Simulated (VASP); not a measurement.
Input:

```
HgSe
1.0
    0.00000     3.07196     3.07196
    3.13465    -0.06269     3.13465
    3.13465     3.13465    -0.06269
Hg Se
1 1
Direct
  0.00000   0.00000   0.00000
  0.25000   0.25000   0.25000
```

Computed with PBE GGA, VASP's PBE PAW potentials (set 64) (plane waves; VASP 6.6.1). Settings: 480 eV cut-off, 10×10×10 Γ-centred mesh, first-order Methfessel-Paxton smearing of 0.10 eV, potentials Hg Se.

Unless said otherwise, spin-orbit coupling is left out, though it shifts the bands of the heavy elements here.

**Question.** What does the run give for the energy per atom (σ→0), band gap (on the k-mesh) with the smallest direct gap where there is one?

**Answer.** 
| Property | Result |
|---|---|
| band gap (on the k-mesh) | 0.04 eV |
| smallest direct gap (on the k-mesh) | 0.04 eV |
| energy per atom (σ→0) | -2.039 eV/atom |

The absolute energy has meaning only against runs of the same code, potentials and settings.

The compound is HgSe in the zinc blende structure. This cell was strained or had an atom moved on purpose.
